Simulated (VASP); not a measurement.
A convergence study with VASP on MgSe (rock salt): one setting is varied, all else stays as given below, so the limit is that of these other settings.

```
MgSe
1.0
    0.00000     2.73000     2.73000
    2.73000     0.00000     2.73000
    2.73000     2.73000     0.00000
Mg Se
1 1
Direct
  0.00000   0.00000   0.00000
  0.50000   0.50000   0.50000
```

The numbers are results of PBE GGA, VASP's PBE PAW potentials (set 64) (plane waves; VASP), not measurements. The tightest run used: 550 eV cut-off, 18×18×18 Γ-centred mesh, Gaussian smearing of 0.010 eV, potentials Mg Se.

**Question.** The settings run are 4×4×4 mesh; 6×6×6 mesh; 8×8×8 mesh; 10×10×10 mesh; 12×12×12 mesh; 14×14×14 mesh; 16×16×16 mesh; 18×18×18 mesh. From which on does the mean ε∞ stay within 0.05  of the tightest run?

**Answer.** From 10×10×10 mesh on: it is off by 0.03 there and by no more than 0.05 in any finer run, while 8×8×8 mesh is off by 0.12.
```tsv
setting	mean ε∞	TO mode at Γ, no LO–TO splitting included (cm⁻¹)	irreducible k-points	difference judged ()
4×4×4 mesh	9.05	185.1	8	2.51
6×6×6 mesh	7.07	187.7	16	0.53
8×8×8 mesh	6.66	188.0	29	0.12
10×10×10 mesh	6.57	188.0	47	0.03
12×12×12 mesh	6.55	188.0	72	0.01
14×14×14 mesh	6.55	188.0	104	0.00
16×16×16 mesh	6.54	188.0	145	0.00
18×18×18 mesh	6.54	188.0	195	0.00
```

Left out are rungs that failed or repeat a setting and relaxations that didn't move; long series are thinned to 24 rows.

The compound is MgSe in the rock salt structure. The cell was not relaxed at this level.
